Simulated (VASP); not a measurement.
A run of VASP 6.6.1 is set up as follows.

INCAR

```
SYSTEM = ZrSeS
ALGO = Fast
DIPOL = 0.5 0.5 0.398
EDIFF = 1E-6
ENCUT = 520
GGA = PE
IDIPOL = 3
ISIF = 2
ISMEAR = 0
IVDW = 12
LASPH = .TRUE.
LCHARG = .TRUE.
LDIPOL = .TRUE.
LELF = .TRUE.
LREAL = .FALSE.
LVACPOTAV = .TRUE.
LVHAR = .TRUE.
LWAVE = .FALSE.
NBANDS = 33
NELM = 100
PREC = Accurate
SIGMA = 0.05
```

KPOINTS

```
k-points
0
G
  9 9 1
  0 0 0
```

Contents of POSCAR:

```
ZrSeS
1.0
    3.7015346297      0.0000000000      0.0000000000
   -1.8507673148      3.2056230224      0.0000000000
    0.0000000000      0.0000000000     23.5961113488
Zr S Se
2 2 2
Direct
    0.0000000000      0.0000000000      0.2605226801
   -0.3333333333      0.3333333333      0.5431139756
    0.3333333333      0.6666666667      0.3198855762
    0.0000000000      1.0000000000      0.6024768717
    0.6666666667      0.3333333333      0.1907093899
    0.3333333333      0.6666666667      0.4733006854
```

Potentials or basis: VASP PAW PBE potentials, release 64 (Zr_sv, S, Se).

Launch:

```console
$ cat potpaw_PBE.64/Zr_sv/POTCAR potpaw_PBE.64/S/POTCAR potpaw_PBE.64/Se/POTCAR > POTCAR
$ mpirun -np 1 vasp_std > vasp.out
```

**Question.** Estimate the ionisation potential of the upper face.

**Answer.** 5.70 eV.

**Question.** What does it give for the band gap on the k mesh?

**Answer.** 0.54 eV, indirect (least direct gap 1.17 eV).

**Question.** Estimate the dispersion energy per atom.

**Answer.** -0.295 eV.

**Question.** Estimate the largest force.

**Answer.** 0.042 eV/Å.

Forces on the atoms (eV/Å):
```
Zr   0.000  0.000  0.042
Zr   0.000  0.000 -0.038
S    0.000  0.000  0.026
S    0.000  0.000  0.009
Se   0.000  0.000 -0.009
Se   0.000  0.000 -0.031
```

Time and hardware: the PBE+D3(BJ) single point behind this (6 atoms in its input) took 2.1 min on one MPI rank of Intel Xeon 6975P-C (Granite Rapids). The host was shared, so the time is rough.
